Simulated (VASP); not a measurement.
Calculation: PBEsol GGA, VASP's PBE PAW potentials (set 64) (plane waves; VASP).

VASP input:

POSCAR:
```
Sn6C2
6.0908210
  0.9999999908   0.0443363600   0.0443363600
  0.0443363600   0.9999999908   0.0443363600
  0.0443363600   0.0443363600   0.9999999908
Sn C
6 2
Direct
  0.0414422919   0.9787125688   0.9787125688
  0.2085577081   0.2712874312   0.2712874312
  0.4787125688   0.5414422919   0.9787125688
  0.7712874312   0.7085577081   0.2712874312
  0.4787125688   0.9787125688   0.5414422919
  0.7712874312   0.2712874312   0.7085577081
  0.9444516437   0.4444516437   0.4444516437
  0.3055483563   0.8055483563   0.8055483563
```

### KPOINTS
```
k-points along high-symmetry lines
12
Line-mode
Reciprocal
  0.000000   0.000000   0.000000 ! GAMMA
  0.500000   0.500000   0.500000 ! T

  0.500000   0.500000   0.500000 ! T
  0.500000   0.500000   0.500000 ! H_2

  0.500000  -0.500000   0.500000 ! H_0
  0.500000   0.000000   0.000000 ! L

  0.500000   0.000000   0.000000 ! L
  0.000000   0.000000   0.000000 ! GAMMA

  0.000000   0.000000   0.000000 ! GAMMA
  0.500000  -0.500000   0.000000 ! S_0

  0.500000   0.000000   0.500000 ! S_2
  0.500000   0.000000   0.500000 ! F

  0.500000   0.000000   0.500000 ! F
  0.000000   0.000000   0.000000 ! GAMMA
```

INCAR:
```
! general
SYSTEM   =  Sn6C2
PREC     =  Accurate
ENCUT    =  520
LREAL    =  .FALSE.
LASPH    =  .TRUE.
ICHARG   =  11

! electronic loop
EDIFF    =  1E-7
NELM     =  100
ALGO     =  Normal
LMAXMIX  =  4

! smearing
ISMEAR   =  0
SIGMA    =  0.05

! functional
GGA      =  PS

! output
LWAVE    =  .FALSE.
LCHARG   =  .FALSE.
LORBIT   =  11
```

POTCAR, in this order: Sn_d C (PBE.64 set). Program: vasp_std. Read from the step before: CHGCAR.

What VASP printed:

File OSZICAR:
```
       N       E                     dE             d eps       ncg     rms          rms(c)
DAV:   1     0.104737540086E+04    0.10474E+04   -0.44147E+04  9734   0.242E+03
DAV:   2     0.139630605138E+03   -0.90774E+03   -0.88945E+03  9240   0.681E+02
DAV:   3    -0.242656866348E+02   -0.16390E+03   -0.15898E+03 10406   0.229E+02
DAV:   4    -0.362446636589E+02   -0.11979E+02   -0.11789E+02 10984   0.639E+01
DAV:   5    -0.366437123219E+02   -0.39905E+00   -0.39833E+00 11573   0.117E+01
DAV:   6    -0.366587923114E+02   -0.15080E-01   -0.15078E-01 13573   0.213E+00
DAV:   7    -0.366592472763E+02   -0.45496E-03   -0.45495E-03 13424   0.303E-01
DAV:   8    -0.366592562797E+02   -0.90035E-05   -0.90033E-05 13767   0.461E-02
DAV:   9    -0.366592566356E+02   -0.35589E-06   -0.35545E-06 12946   0.764E-03
DAV:  10    -0.366592566405E+02   -0.48458E-08   -0.46062E-08  6920   0.137E-03
   1 F= -.36659257E+02 E0= -.36656591E+02  d E =-.533100E-02
```

### OUTCAR
```
 val. band max:        4.7884614636   @ k =   0.5000  -0.2727   0.2727

 cond. band min:       4.8079247092   @ k =   0.2273   0.2273   0.2273



 k-point     1 :       0.0000    0.0000    0.0000
  band No.  band energies     occupation
      1     -16.3648      2.00000
      2     -16.3648      2.00000
      3     -16.3615      2.00000
      4     -16.3532      2.00000
      5     -16.3496      2.00000
      6     -16.3073      2.00000
      7     -16.3073      2.00000
      8     -16.2768      2.00000
      9     -16.2477      2.00000
     10     -16.2477      2.00000
     11     -16.1882      2.00000
     12     -16.1882      2.00000
     13     -16.1442      2.00000
     14     -16.1442      2.00000
     15     -16.1330      2.00000
     16     -16.1330      2.00000
     17     -16.1299      2.00000
     18     -16.1047      2.00000
     19     -16.1045      2.00000
     20     -16.0996      2.00000
     21     -16.0996      2.00000
     22     -16.0828      2.00000
     23     -16.0391      2.00000
     24     -16.0391      2.00000
     25     -16.0206      2.00000
     26     -16.0206      2.00000
     27     -15.9818      2.00000
     28     -15.9329      2.00000
     29     -15.9329      2.00000
     30     -15.8880      2.00000
     31      -6.8957      2.00000
     32      -5.7910      2.00000
     33      -2.4929      2.00000
     34      -2.4929      2.00000
     35      -2.3726      2.00000
     36      -2.2221      2.00000
     37      -2.2221      2.00000
     38       1.8281      2.00000
     39       1.8281      2.00000
     40       2.4990      2.00000
     41       2.4990      2.00000
     42       2.7489      2.00000
     43       3.6637      2.00000
     44       3.6804      2.00000
     45       4.7588      1.74017
     46       4.7588      1.74017
     47       5.2782      0.00000
     48       6.3212      0.00000
     49       6.5738      0.00000
     50       6.5738      0.00000
     51       6.5869      0.00000
     52       6.5869      0.00000
...
```

The density is held fixed in this step, so its total energy and stress have no physical meaning. The bands along the path are those of a metal: the printed band maximum and minimum are only the sampled levels nearest the Fermi level, not the edges of a gap. The H and S points have the coordinates of the cubic starting cell, so the segments T–H_2 and S_2–F have zero length. Unless said otherwise, spin-orbit coupling is left out, though it shifts the bands of the heavy elements here.

The structure was generated: Sn6C2 was put into an ordered model structure (R-3m), which need not be its known phase. It was relaxed first, which changed the volume by +18 %.
